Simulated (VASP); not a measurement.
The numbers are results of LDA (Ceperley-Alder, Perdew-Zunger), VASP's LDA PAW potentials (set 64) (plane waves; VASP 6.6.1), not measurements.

A VASP calculation is set up with these files.

### KPOINTS
```
Regular mesh
0
G
6 6 6
```

INCAR:
```
! general
SYSTEM  = BaZrO3
PREC    = Accurate
ENCUT   = 620
LREAL   = .FALSE.
LASPH   = .TRUE.

! electronic loop
EDIFF   = 1E-6
NELM    = 100
ALGO    = Normal
LMAXMIX = 4

! smearing
ISMEAR  = 0
SIGMA   = 0.05

! ions
IBRION  = 2
NSW     = 40
ISIF    = 3
EDIFFG  = -0.02
PSTRESS = 100

! output
LWAVE   = .FALSE.
LCHARG  = .FALSE.
```

File POSCAR:
```
BaZrO3
1.0
  4.0878068611   0.0000000000   0.0000000000
  0.0000000000   4.0878068611   0.0000000000
  0.0000000000   0.0000000000   4.0878068611
Ba Zr O
1 1 3
Cartesian
  0.0000000000   0.0000000000   0.0000000000
  2.0439034305   2.0439034305   2.0439034305
  2.0439034305   0.0000000000   2.0439034305
  0.0000000000   2.0439034305   2.0439034305
  2.0439034305   2.0439034305   0.0000000000
```

POTCAR, in this order: Ba_sv Zr_sv O (LDA.64 set). Program: vasp_std.

Unless said otherwise, spin-orbit coupling is left out, though it shifts the bands of the heavy elements here.

Q: Estimate the energy per atom (σ→0) and band gap (on the k-mesh).

A: 
| Quantity | Value |
|---|---|
| energy per atom (σ→0) | -880.7 kJ/mol of atoms |
| band gap (on the k-mesh) | 3.21 eV |

OSZICAR:
```
...
DAV:   7    -0.456907115185E+02    0.91606E-01   -0.31899E+00  1376   0.109E+01    0.952E+00
DAV:   8    -0.456408228898E+02    0.49889E-01   -0.25480E-01  1296   0.405E+00    0.665E-01
DAV:   9    -0.456376835769E+02    0.31393E-02   -0.47521E-02  1368   0.124E+00    0.412E-01
DAV:  10    -0.456376480410E+02    0.35536E-04   -0.10647E-02  1328   0.920E-01    0.195E-01
DAV:  11    -0.456374404618E+02    0.20758E-03   -0.15098E-03  1256   0.345E-01    0.286E-02
DAV:  12    -0.456374374620E+02    0.29998E-05   -0.73544E-05  1312   0.631E-02    0.186E-02
DAV:  13    -0.456374374936E+02   -0.31584E-07   -0.29841E-06  1184   0.138E-02
   1 F= -.41373994E+02 E0= -.41373994E+02  d E =-.413740E+02
```

The compound is BaZrO3 in the cubic perovskite structure. It was relaxed first under an external pressure of 10 GPa. With PSTRESS set, F and E0 in the last line of OSZICAR include the pressure-volume term (they are enthalpies); the energy per atom in the table leaves it out.
